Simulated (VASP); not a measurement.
VASP runs on Ba4Sb2O (space group I4/mmm) share one base input (PBEsol GGA, plane waves, VASP's PBE PAW potentials (set 64)) and change the settings named in each case.

### POSCAR
```
Ba4Sb2O
1
   -2.6566550000     2.6566550000     9.2012150000
    2.6566550000    -2.6566550000     9.2012150000
    2.6566550000     2.6566550000    -9.2012150000
Ba Sb O
4 2 1
Direct
  0.6706600000   0.6706600000   0.0000000000
  0.3293400000   0.3293400000   0.0000000000
  0.5000000000   0.0000000000   0.5000000000
  0.0000000000   0.5000000000   0.5000000000
  0.8625000000   0.8625000000   0.0000000000
  0.1375000000   0.1375000000   0.0000000000
  0.5000000000   0.5000000000   0.0000000000
```

### KPOINTS
```
Automatic mesh
0
Gamma
3 3 3
0 0 0
```

### INCAR
```
! general
SYSTEM =Ba4Sb2O
PREC   =Accurate
ENCUT  =400
LREAL  =F
LASPH  =T

! electronic loop
EDIFF  =1E-6
NELM   =100
ALGO   =Normal
LMAXMIX=4

! smearing
ISMEAR =0
SIGMA  =0.01

! functional
GGA    =PS

! ions
ISIF   =2

! output
LWAVE  =F
LCHARG =F
```

POTCAR, in this order: Ba_sv Sb O (PBE.64 set). Program: vasp_std.

| change | E(σ→0) (eV/atom) | pressure (GPa) | gap on the mesh (eV) |
|---|---|---|---|
| base run | -4.7740 | -1.80 | 0.64 |
| GGA removed, POTCAR Ba_sv Sb O (LDA.64 set) | -4.9958 | -2.98 | 0.62 |
| GGA_COMPAT = .FALSE., LNONCOLLINEAR = .TRUE., LSORBIT = .TRUE., MAGMOM = 0.0 0.0 0.0 0.0 0.0 0.0 0.0 0.0 0.0 0.0 0.0 0.0 0.0 0.0 0.0 0.0 0.0 0.0 0.0 0.0 0.0, program vasp_ncl | … | … | … |
| KPOINTS 2×2×2 Γ-centred mesh | … | … | … |

Task: Some entries are withheld; supply them.

Result: 
- KPOINTS 2×2×2 Γ-centred mesh, E(σ→0) (eV/atom): -4.7102
- KPOINTS 2×2×2 Γ-centred mesh, pressure (GPa): -1.46
- KPOINTS 2×2×2 Γ-centred mesh, gap on the mesh (eV): 0.52
- GGA_COMPAT = .FALSE., LNONCOLLINEAR = .TRUE., LSORBIT = .TRUE., MAGMOM = 0.0 0.0 0.0 0.0 0.0 0.0 0.0 0.0 0.0 0.0 0.0 0.0 0.0 0.0 0.0 0.0 0.0 0.0 0.0 0.0 0.0, program vasp_ncl, E(σ→0) (eV/atom): -4.9052
- GGA_COMPAT = .FALSE., LNONCOLLINEAR = .TRUE., LSORBIT = .TRUE., MAGMOM = 0.0 0.0 0.0 0.0 0.0 0.0 0.0 0.0 0.0 0.0 0.0 0.0 0.0 0.0 0.0 0.0 0.0 0.0 0.0 0.0 0.0, program vasp_ncl, pressure (GPa): -1.82
- GGA_COMPAT = .FALSE., LNONCOLLINEAR = .TRUE., LSORBIT = .TRUE., MAGMOM = 0.0 0.0 0.0 0.0 0.0 0.0 0.0 0.0 0.0 0.0 0.0 0.0 0.0 0.0 0.0 0.0 0.0 0.0 0.0 0.0 0.0, program vasp_ncl, gap on the mesh (eV): 0.46

Energies of different potentials or functionals have different zeros. At this cut-off the stress carries a Pulay error, which pulls relaxed volumes low.

The structure comes from a computed database's Ba4Sb2O entry; how it stands against other phases isn't given here. The cell was not relaxed at this level, and it may have been scaled.
